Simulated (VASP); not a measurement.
These are PBEsol GGA, VASP's PBE PAW potentials (set 64) (plane waves; VASP) values and carry that method's errors.

VASP input:

**POSCAR**
```
ZnCu2SnS4
1.0
 -2.7541080000   2.7541080000   5.5091530000
  2.7541080000  -2.7541080000   5.5091530000
  2.7541080000   2.7541080000  -5.5091530000
Zn Cu Sn S
1 2 1 4
Cart
  0.0000000000   2.7541080000   2.7545765000
  0.0000000000   0.0000000000   0.0000000000
  2.7541080000   0.0000000000   2.7545765000
  0.0000000000   0.0000000000   5.5091530000
  1.3343653260   1.2962484713   1.4212512909
  1.2962484713   4.1738506740  -1.4212512909
  1.4197426740   1.4578595287   6.9304042909
  1.4578595287  -1.4197426740   4.0879017091
```

**INCAR**
```
# general
SYSTEM   =  ZnCu2SnS4
PREC     =  Accurate
ENCUT    =  300
LREAL    =  .False.
LASPH    =  .True.   # aspherical one-centre terms

# electronic loop
EDIFF    =  1E-6   # SCF stop (eV)
NELM     =  100   # most electronic steps
ALGO     =  Normal   # blocked Davidson
LMAXMIX  =  4   # l cut-off of mixed one-centre charges

# smearing
ISMEAR   =  1
SIGMA    =  0.136   # width (eV)

# functional
GGA      =  PS   # PBEsol

# ions
ISIF     =  2

# output
LWAVE    =  .False.
LCHARG   =  .False.
```

**KPOINTS**
```
kpoints
0
Gamma
 5 5 5
0.5 0.5 0.5
```

POTCAR, in this order: Zn Cu Sn_d S (PBE.64 set). Program: vasp_std.

The resulting files:

OSZICAR:
```
       N       E                     dE             d eps       ncg     rms          rms(c)
DAV:   1     0.588331594474E+03    0.58833E+03   -0.23289E+04  1806   0.144E+03
DAV:   2     0.572309301633E+02   -0.53110E+03   -0.51809E+03  1806   0.405E+02
DAV:   3    -0.321373149717E+02   -0.89368E+02   -0.87684E+02  2398   0.174E+02
DAV:   4    -0.379339807544E+02   -0.57967E+01   -0.57350E+01  2340   0.461E+01
DAV:   5    -0.382142132573E+02   -0.28023E+00   -0.27971E+00  2692   0.104E+01    0.178E+01
DAV:   6    -0.387370417956E+02   -0.52283E+00   -0.54240E+01  2755   0.109E+02    0.133E+01
DAV:   7    -0.354850302620E+02    0.32520E+01   -0.12935E+01  2284   0.890E+01    0.763E+00
DAV:   8    -0.358135396106E+02   -0.32851E+00   -0.72989E+00  2868   0.335E+01    0.461E+00
DAV:   9    -0.356381978156E+02    0.17534E+00   -0.24002E+00  2508   0.244E+01    0.122E+00
DAV:  10    -0.356178460893E+02    0.20352E-01   -0.19617E-01  2604   0.814E+00    0.306E-01
DAV:  11    -0.356204196849E+02   -0.25736E-02   -0.24448E-02  2892   0.185E+00    0.252E-01
DAV:  12    -0.356203680299E+02    0.51655E-04   -0.27274E-03  2852   0.138E+00    0.118E-01
DAV:  13    -0.356204749092E+02   -0.10688E-03   -0.73983E-04  2940   0.351E-01    0.829E-02
DAV:  14    -0.356203638033E+02    0.11111E-03   -0.57389E-04  2684   0.437E-01    0.327E-02
DAV:  15    -0.356203803898E+02   -0.16586E-04   -0.14030E-04  2604   0.644E-02    0.154E-02
DAV:  16    -0.356203760161E+02    0.43736E-05   -0.22217E-05  2588   0.874E-02    0.555E-03
DAV:  17    -0.356203763859E+02   -0.36978E-06   -0.48594E-06  1980   0.205E-02
   1 F= -.35620376E+02 E0= -.35621074E+02  d E =0.209328E-02
```

**OUTCAR**
```
------------------------ aborting loop because EDIFF is reached ----------------------------------------
  FORCE on cell =-STRESS in cart. coord.  units (eV):
  Direction    XX          YY          ZZ          XY          YZ          ZX
  --------------------------------------------------------------------------------------
  Total       -5.5628706     -5.5628706     -5.6162854      0.0000000      0.0000000      0.0000000
  in kB      -53.3215516    -53.3215516    -53.8335466      0.0000004      0.0000000      0.0000000
  external PRESSURE =     -53.4922166 kB  Pullay stress =       0.0000000 kB
  volume of cell :      167.15
      direct lattice vectors                 reciprocal lattice vectors
    -2.754108000  2.754108000  5.509153000     0.000000000  0.181546984  0.090758053
     2.754108000 -2.754108000  5.509153000     0.181546984  0.000000000  0.090758053
     2.754108000  2.754108000 -5.509153000     0.181546984  0.181546984  0.000000000
 POSITION                                       TOTAL-FORCE (eV/Angst)
 -----------------------------------------------------------------------------------
      0.00000      2.75411      2.75458        -0.000000      0.000000      0.000000
      0.00000      0.00000      0.00000        -0.000000      0.000000      0.000000
      2.75411      0.00000      2.75458        -0.000000      0.000000      0.000000
      0.00000      0.00000      5.50915        -0.000000      0.000000      0.000000
      1.33437      1.29625      1.42125        -0.005325     -0.067075      0.027088
      1.29625      4.17385     -1.42125        -0.067075      0.005325     -0.027088
      1.41974      1.45786      6.93040         0.005325      0.067075      0.027088
      1.45786     -1.41974      4.08790         0.067075     -0.005325     -0.027088
 -----------------------------------------------------------------------------------
    total drift:                               -0.000010     -0.000011     -0.000017
  FREE ENERGIE OF THE ION-ELECTRON SYSTEM (eV)
  ---------------------------------------------------
  free  energy   TOTEN  =       -35.6203763859 eV

  energy  without entropy=      -35.6224696650  energy(sigma->0) =      -35.62107415
```
(Selected blocks of OUTCAR.)

**OUTCAR**
```
 val. band max:        4.1933812809   @ k =  -0.1000  -0.1000   0.1000

 cond. band min:       4.7281598103   @ k =  -0.1000  -0.1000   0.1000


 Fermi energy:         4.2849036104

 k-point     1 :       0.1000    0.1000    0.1000
  band No.  band energies     occupation
      1     -17.7475      2.00000
      2     -17.7436      2.00000
      3     -17.7435      2.00000
      4     -17.6779      2.00000
      5     -17.6733      2.00000
      6      -9.6813      2.00000
      7      -8.6625      2.00000
      8      -8.5946      2.00000
      9      -8.5392      2.00000
     10      -3.4985      2.00000
     11      -2.6545      2.00000
     12      -2.6386      2.00000
     13      -2.6136      2.00000
     14      -2.5760      2.00000
     15      -2.5016      2.00000
     16      -1.3629      2.00000
     17      -0.8961      2.00000
     18      -0.3056      2.00000
     19      -0.1790      2.00000
     20       0.1260      2.00000
     21       0.4765      2.00000
     22       0.6539      2.00000
     23       0.7635      2.00000
     24       0.9375      2.00000
     25       1.2388      2.00000
     26       1.3140      2.00000
     27       2.3819      2.00000
     28       2.4997      2.00000
     29       2.5606      2.00000
     30       2.6407      2.00000
     31       2.7442      2.00000
     32       2.9598      2.00000
     33       3.0888      2.00000
     34       3.3400      2.00000
     35       3.9766      2.00615
     36       4.1350      2.06550
     37       5.2131     -0.00000
     38       6.9359     -0.00000
     39       7.2062      0.00000
     40       7.6047      0.00000
     41       7.9753      0.00000
     42       8.9576      0.00000
     43       9.2753      0.00000

 k-point     2 :       0.3000    0.1000    0.1000
  band No.  band energies     occupation
      1     -17.7478      2.00000
      2     -17.7438      2.00000
      3     -17.7434      2.00000
      4     -17.6777      2.00000
      5     -17.6732      2.00000
...
```

At this cut-off the stress carries a Pulay error, which pulls relaxed volumes low. Unless said otherwise, spin-orbit coupling is left out, though it shifts the bands of the heavy elements here.

The structure comes from a computed database's ZnCu2SnS4 entry, with the kesterite ordering of the metals. The cell was not relaxed at this level. The half-shifted k-mesh leaves out Γ, where kesterite has its direct gap, so the band edges printed above are only those of the mesh and lie too far apart.
